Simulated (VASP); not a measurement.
Input of a VASP 6.6.1 run:

Contents of INCAR:

```
SYSTEM = Na6N
  PREC = Accurate
  ENCUT = 520
  EDIFF = 1E-6
  ISMEAR = 0
  SIGMA = 0.1
  LREAL = .False.
  LASPH = .True.
  NELM = 100
  ALGO = Fast
  ISIF = 2
  LWAVE = .False.
  LCHARG = .False.
  GGA = PE
  NBANDS = 32
```

Contents of KPOINTS:

```
regular mesh
0
Gamma
  6 6 6
  0 0 0
```

The input POSCAR:

```
Na6N
1.0
    8.0928564750      0.0000000000      0.0000000000
    0.0000000000      8.0928564750      0.0000000000
    0.0000000000      0.0000000000      8.0928564750
Na N
6 1
Direct
    0.0000000000      0.0000000000      0.3042547929
    0.0000000000      0.0000000000      0.6957452071
    0.3042547929      0.0000000000      0.0000000000
    0.6957452071      0.0000000000      0.0000000000
    0.0000000000      0.3042547929      0.0000000000
    0.0000000000      0.6957452071      0.0000000000
    0.5000000000      0.5000000000      0.5000000000
```

Potentials or basis: VASP PAW PBE potentials, release 64 (Na_pv, N).

The run is started by

```sh
$ cat potpaw_PBE.64/Na_pv/POTCAR potpaw_PBE.64/N/POTCAR > POTCAR
$ mpirun -np 1 vasp_std > vasp.out
```

**Question.** Predict the pressure.

**Answer.** 0.0 GPa.

**Question.** What does it give for the band gap on the k mesh?

**Answer.** None (metal or under the smearing width).

Cost: the PBE single point behind this (7 atoms in its input) took 13 min of wall time on one MPI rank of Intel Xeon 6975P-C (Granite Rapids). The host was shared with other jobs.
